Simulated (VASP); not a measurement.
All values below come from PBE GGA, VASP's PBE PAW potentials (set 64) (plane waves; VASP).

VASP ran on this input.

### KPOINTS
```
Regular mesh
0
Gamma
 1 1 1
0 0 0
```

File POSCAR:
```
Cd31Te32
1
   13.2498873629     0.0000000000     0.0000000000
    0.0000000000    13.2498873629     0.0000000000
    0.0000000000     0.0000000000    13.2498873629
Cd Te
31 32
Direct
  0.5000836106   0.0005092961   0.0002038058
  0.7492368872   0.2507907005   0.9991530244
  0.7491649911   0.9989173573   0.2511063624
  0.0000421026   0.0001565974   0.0001907936
  0.2510745541   0.2509925288   0.0012766586
  0.5000237641   0.4999509112   0.0004283658
  0.7491458666   0.7492253585   0.0009575684
  0.2511309885   0.0013399281   0.2511847903
  0.5062384669   0.2547381112   0.2548407658
  0.7453834408   0.4937321301   0.2547509391
  0.5000783057   0.0001052418   0.5001495200
  0.7452161046   0.2548736649   0.4936202917
  0.7488319693   0.0011893817   0.7490517628
  0.0000846630   0.4998797520   0.0002247965
  0.2508387945   0.7493959414   0.9992740714
  0.0012139129   0.2509696726   0.2511300623
  0.2547420518   0.5062484650   0.2547661082
  0.4941195499   0.7456590674   0.2544999001
  0.9999030912   0.0002690093   0.5000556946
  0.2547386257   0.2548095240   0.5063231532
  0.7455355049   0.7452718344   0.5064995887
  0.2509142428   0.9991482482   0.7492166090
  0.4935017375   0.2549596481   0.7450913654
  0.7454574033   0.5057050689   0.7456288418
  0.9990055225   0.7492315206   0.2510368803
  0.0000051849   0.5001406713   0.4999778627
  0.2546648103   0.7455219818   0.4939237291
  0.9991453837   0.2508270157   0.7492470782
  0.2545464665   0.4940730197   0.7454848280
  0.5060516599   0.7453330679   0.7457595219
  0.0008201512   0.7491893826   0.7492300538
  0.6254131304   0.1253164077   0.1254581795
  0.8748403997   0.3746789795   0.1253502436
  0.8747712583   0.1253371058   0.3747832056
  0.1251384296   0.1251123288   0.1251550335
  0.3752890515   0.3752830945   0.1270187111
  0.6249018957   0.6248089405   0.1268431086
  0.8749699597   0.8750024672   0.1251224738
  0.3754896681   0.1269014232   0.3756100936
  0.6157580543   0.3842504787   0.3839419682
  0.8732336288   0.6247835934   0.3753352827
  0.6246178377   0.1270085073   0.6246785761
  0.8734355913   0.3752771011   0.6246207589
  0.8749285056   0.1250882850   0.8749506611
  0.1252251290   0.6253081713   0.1253422123
  0.3748299238   0.8750283320   0.1252793230
  0.1268551612   0.3754298552   0.3753949996
  0.3838730509   0.6164339121   0.3837248641
  0.6247955216   0.8733539552   0.3756647642
  0.1252915257   0.1252988084   0.6252397055
  0.3838430702   0.3843719566   0.6158823140
  0.6163396461   0.6161728552   0.6164954240
  0.8748165430   0.8749591741   0.6253475536
  0.3747850856   0.1253895227   0.8748270516
  0.6244584950   0.3751650935   0.8735504981
  0.8747997239   0.6251293303   0.8748730305
  0.1251799315   0.8749724210   0.3748283894
  0.1266343538   0.6248447798   0.6247370437
  0.3754368128   0.8734154926   0.6247821939
  0.1253127351   0.3747356026   0.8749283725
  0.3752845994   0.6246098469   0.8736449708
  0.6251777553   0.8749502402   0.8749199403
  0.1250367168   0.8749948392   0.8750152592
```

### INCAR
```
ISMEAR=0   ! Gaussian
LCHARG=.False.
LORBIT=11   ! lm-projected
ENCUT=400   ! plane-wave cut-off (eV)
PREC=Normal
NUPDOWN=2
LREAL=Auto   ! projection in real space or not
SYSTEM=Cd31Te32
MAGMOM=63*0.0317
ISPIN=2
ALGO=Fast   ! Davidson, then RMM-DIIS
NELMIN=4
GGA=PE   ! PBE
LASPH=.True.
LHYPERFINE=.True.
SIGMA=0.05   ! width (eV)
EDIFF=1E-6
ISYM=0
LMAXMIX=4   ! l cut-off of mixed one-centre charges
NELM=100
LWAVE=.True.
```

POTCAR, in this order: Cd Te (PBE.64 set). Program: vasp_gam. Read from the step before: WAVECAR.

Output

### OUTCAR
```
 ion  position               nearest neighbor table
   1  0.500  0.001  0.000-  32 2.87  54 2.87  46 2.87  62 2.88
   2  0.749  0.251  0.999-  55 2.87  44 2.87  32 2.87  33 2.87
   3  0.749  0.999  0.251-  49 2.86  38 2.87  34 2.87  32 2.87
   4  0.000  0.000  0.000-  35 2.87  38 2.87  44 2.87  63 2.87
   5  0.251  0.251  0.001-  36 2.86  35 2.87  54 2.87  60 2.88
   6  0.500  0.500  0.000-  36 2.88  55 2.88  37 2.88  61 2.88
   7  0.749  0.749  0.001-  37 2.87  62 2.87  38 2.87  56 2.88
   8  0.251  0.001  0.251-  39 2.86  35 2.87  46 2.88  57 2.88
   9  0.506  0.255  0.255-  40 2.82  32 2.89  36 2.90  39 2.90
  10  0.745  0.494  0.255-  40 2.83  33 2.89  37 2.90  41 2.90
  11  0.500  0.000  0.500-  39 2.88  49 2.88  59 2.88  42 2.88
  12  0.745  0.255  0.494-  40 2.83  34 2.89  42 2.91  43 2.91
  13  0.749  0.001  0.749-  42 2.86  62 2.87  44 2.88  53 2.88
  14  0.000  0.500  0.000-  33 2.87  60 2.87  45 2.87  56 2.88
  15  0.251  0.749  0.999-  61 2.87  46 2.87  63 2.87  45 2.87
  16  0.001  0.251  0.251-  47 2.86  34 2.87  35 2.87  33 2.88
  17  0.255  0.506  0.255-  48 2.82  45 2.89  36 2.90  47 2.90
  18  0.494  0.746  0.254-  48 2.83  46 2.89  37 2.90  49 2.90
  19  1.000  0.000  0.500-  34 2.87  50 2.87  53 2.87  57 2.87
  20  0.255  0.255  0.506-  51 2.82  50 2.89  39 2.90  47 2.90
  21  0.746  0.745  0.506-  52 2.82  53 2.89  41 2.90  49 2.91
  22  0.251  0.999  0.749-  59 2.87  54 2.87  50 2.87  63 2.88
  23  0.494  0.255  0.745-  51 2.83  54 2.89  42 2.90  55 2.91
  24  0.745  0.506  0.746-  52 2.83  56 2.89  43 2.90  55 2.90
...
```

### OSZICAR
```
       N       E                     dE             d eps       ncg     rms          rms(c)
DAV:   1    -0.148795831114E+03   -0.14880E+03   -0.33631E-05  1536   0.120E-02    0.944E-03
RMM:   2    -0.148795829958E+03    0.11555E-05   -0.60541E-06  1166   0.459E-03    0.538E-03
RMM:   3    -0.148795829708E+03    0.25020E-06   -0.13768E-06   962   0.162E-03    0.396E-03
RMM:   4    -0.148795829658E+03    0.49571E-07   -0.29082E-07   736   0.746E-04
   1 F= -.14879583E+03 E0= -.14877655E+03  d E =-.385609E-01  mag=     2.0000
```

**OUTCAR**
```
------------------------ aborting loop because EDIFF is reached ----------------------------------------
  FORCE on cell =-STRESS in cart. coord.  units (eV):
  Direction    XX          YY          ZZ          XY          YZ          ZX
  --------------------------------------------------------------------------------------
  Total       -7.9277062     -7.9606977     -7.9432118      0.0963817      0.0225675      0.0390272
  in kB       -5.4603637     -5.4830872     -5.4710434      0.0663848      0.0155438      0.0268807
  external PRESSURE =      -5.4714981 kB  Pullay stress =       0.0000000 kB
  volume of cell :     2326.14
      direct lattice vectors                 reciprocal lattice vectors
    13.249887363  0.000000000  0.000000000     0.075472340  0.000000000  0.000000000
     0.000000000 13.249887363  0.000000000     0.000000000  0.075472340  0.000000000
     0.000000000  0.000000000 13.249887363     0.000000000  0.000000000  0.075472340
 POSITION                                       TOTAL-FORCE (eV/Angst)
 -----------------------------------------------------------------------------------
      6.62605      0.00675      0.00270        -0.000034     -0.001444     -0.000731
      9.92730      3.32295     13.23867        -0.003604      0.005561      0.001388
      9.92635     13.23554      3.32713        -0.001054      0.006684      0.001465
      0.00056      0.00207      0.00253        -0.002578     -0.002240     -0.006011
      3.32671      3.32562      0.01692        -0.002160      0.000009     -0.013352
      6.62526      6.62429      0.00568         0.002943      0.001348      0.001518
      9.92610      9.92715      0.01269        -0.000354     -0.006501     -0.011180
      3.32746      0.01775      3.32817         0.000019     -0.013248     -0.000837
      6.70760      3.37525      3.37661        -0.007106      0.002793      0.001745
      9.87625      6.54190      3.37542        -0.006830      0.012398      0.007357
      6.62598      0.00139      6.62692         0.001560     -0.000456      0.002283
      9.87403      3.37705      6.54041        -0.003942      0.007601      0.012001
      9.92194      0.01576      9.92485         0.003081     -0.011358      0.000256
      0.00112      6.62335      0.00298        -0.002485      0.005673     -0.002717
      3.32359      9.92941     13.24027         0.002197     -0.007600      0.003387
      0.01608      3.32532      3.32745        -0.011187      0.001064      0.000379
      3.37530      6.70774      3.37562         0.002312     -0.006979      0.002936
      6.54703      9.87990      3.37210         0.010335     -0.007303      0.010886
     13.24860      0.00356      6.62568         0.001067     -0.005496      0.000523
      3.37526      3.37620      6.70872         0.003159      0.003150     -0.008885
      9.87826      9.87477      6.71106        -0.006365     -0.003282     -0.009468
      3.32459     13.23860      9.92704         0.001923      0.000575     -0.001322
      6.53884      3.37819      9.87238         0.010867      0.003770     -0.002958
      9.87723      6.70054      9.87950        -0.004997     -0.004732     -0.006949
     13.23671      9.92723      3.32621         0.007880     -0.002773     -0.000002
      0.00007      6.62681      6.62465         0.000884      0.006343     -0.000149
      3.37428      9.87808      6.54443         0.004208     -0.003813      0.007615
     13.23856      3.32343      9.92744         0.004392      0.004487     -0.004198
      3.37271      6.54641      9.87759         0.004190      0.004523     -0.003020
      6.70513      9.87558      9.88123        -0.009659     -0.010488     -0.010740
      0.01087      9.92667      9.92721        -0.002528     -0.002682      0.001837
      8.28665      1.66043      1.66231        -0.008190      0.010741      0.013528
     11.59154      4.96445      1.66088        -0.003852      0.012213      0.005137
     11.59062      1.66070      4.96584        -0.005429      0.006640      0.010509
      1.65807      1.65772      1.65829        -0.002157     -0.001480      0.000017
      4.97254      4.97246      1.68298         0.005924      0.004736     -0.002128
      8.27988      8.27865      1.68066        -0.004247     -0.003793      0.001686
     11.59325     11.59368      1.65786         0.000469      0.000177     -0.003845
      4.97520      1.68143      4.97679         0.000068     -0.004885     -0.002929
      8.15872      5.09128      5.08719         0.008062      0.003298      0.007146
     11.57025      8.27831      4.97315         0.003020     -0.008731      0.004217
      8.27612      1.68285      8.27692        -0.000871      0.001822     -0.002823
     11.57292      4.97238      8.27615        -0.001641      0.002708     -0.000637
     11.59270      1.65741     11.59300         0.003211     -0.006792      0.002438
      1.65922      8.28526      1.66077         0.003742     -0.010869      0.005522
      4.96645     11.59403      1.65994         0.011833     -0.002945      0.005121
      1.68082      4.97440      4.97394        -0.003727      0.003684      0.007076
      5.08627      8.16768      5.08431         0.001807      0.006515      0.002718
      8.27847     11.57184      4.97752        -0.004998     -0.003792     -0.001926
      1.66010      1.66020      8.28436         0.004876      0.003432     -0.009161
      5.08588      5.09289      8.16037        -0.000862      0.004793      0.003613
      8.16643      8.16422      8.16849        -0.003053      0.004444      0.007592
     11.59122     11.59311      8.28578        -0.007828     -0.003089     -0.008751
      4.96586      1.66140     11.59136         0.009200      0.004819     -0.006944
      8.27400      4.97090     11.57445         0.003185      0.005662     -0.002082
     11.59100      8.28289     11.59197        -0.002286     -0.008949     -0.001274
      1.65862     11.59329      4.96643         0.007371     -0.005538      0.011358
      1.67789      8.27912      8.27770         0.000589     -0.001188     -0.001360
      4.97450     11.57266      8.27829        -0.000379     -0.003836     -0.003020
      1.66038      4.96520     11.59270         0.001357      0.012404     -0.006943
      4.97248      8.27601     11.57570         0.002358      0.002265     -0.002681
      8.28353     11.59299     11.59259        -0.011022     -0.004279     -0.004517
      1.65672     11.59358     11.59385        -0.002664      0.004224      0.000284
 -----------------------------------------------------------------------------------
    total drift:                                0.002488      0.021436     -0.012096
  FREE ENERGIE OF THE ION-ELECTRON SYSTEM (eV)
  ---------------------------------------------------
  free  energy   TOTEN  =      -148.7958296584 eV

  energy  without entropy=     -148.7572687134  energy(sigma->0) =     -148.77654919

 total charge

# of ion       s       p       d       tot
------------------------------------------
    1        0.457   0.281   9.529  10.267
    2        0.455   0.283   9.530  10.267
    3        0.455   0.283   9.530  10.267
    4        0.454   0.284   9.530  10.268
    5        0.455   0.283   9.530  10.267
    6        0.453   0.282   9.530  10.265
    7        0.455   0.282   9.530  10.267
    8        0.455   0.282   9.530  10.266
    9        0.457   0.279   9.528  10.264
   10        0.457   0.279   9.528  10.264
   11        0.453   0.282   9.530  10.265
   12        0.457   0.278   9.528  10.263
   13        0.455   0.282   9.530  10.266
   14        0.457   0.281   9.529  10.267
   15        0.455   0.282   9.530  10.267
   16        0.455   0.283   9.530  10.267
   17        0.457   0.279   9.528  10.264
   18        0.457   0.279   9.528  10.264
   19        0.457   0.281   9.529  10.267
   20        0.457   0.279   9.528  10.264
   21        0.457   0.279   9.528  10.264
...
```
(Selected blocks of OUTCAR.)

**OUTCAR**
```
 val. band max:        1.7330915162   @ k =   0.0000   0.0000   0.0000

 cond. band min:       1.7868182753   @ k =   0.0000   0.0000   0.0000


 Fermi energy:         1.9859489623

 spin component 1

 k-point     1 :       0.0000    0.0000    0.0000
  band No.  band energies     occupation
      1      -9.1157      1.00000
      2      -8.9083      1.00000
      3      -8.9083      1.00000
      4      -8.9074      1.00000
      5      -8.9023      1.00000
      6      -8.9014      1.00000
      7      -8.8860      1.00000
      8      -8.8374      1.00000
      9      -8.8366      1.00000
     10      -8.8362      1.00000
     11      -8.7953      1.00000
     12      -8.7944      1.00000
     13      -8.7942      1.00000
     14      -8.7938      1.00000
     15      -8.7767      1.00000
     16      -8.7754      1.00000
     17      -8.7744      1.00000
     18      -8.7482      1.00000
     19      -8.7476      1.00000
     20      -8.7102      1.00000
     21      -8.7082      1.00000
     22      -8.7073      1.00000
     23      -8.6639      1.00000
     24      -8.6632      1.00000
     25      -8.6627      1.00000
     26      -8.6449      1.00000
     27      -8.6436      1.00000
     28      -8.6418      1.00000
     29      -8.5384      1.00000
     30      -8.4240      1.00000
     31      -8.4232      1.00000
     32      -8.4213      1.00000
     33      -6.4390      1.00000
     34      -6.4385      1.00000
     35      -6.4382      1.00000
     36      -6.4189      1.00000
     37      -6.4186      1.00000
     38      -6.4181      1.00000
     39      -6.3993      1.00000
     40      -6.3991      1.00000
     41      -6.3990      1.00000
     42      -6.3987      1.00000
     43      -6.3984      1.00000
     44      -6.3944      1.00000
     45      -6.3942      1.00000
     46      -6.3942      1.00000
     47      -6.3851      1.00000
     48      -6.3848      1.00000
     49      -6.3846      1.00000
...
```

This is a single-point run at fixed positions, converged in its electronic loop; the atoms were not relaxed in it. The total moment is held at 2 μB (a triplet), and no other spin state is compared. The smearing entropy shows that defect levels are partly filled, so the printed band edges do not give a band gap.  The supercell is sampled at Γ alone, which is coarse: total energies, pressure and levels can be off, energies of defects by several tenths of an eV. Unless said otherwise, spin-orbit coupling is left out, though it shifts the bands of the heavy elements here.

The cell is a supercell with a defect, built from CdTe (zinc blende): vac_Cd.
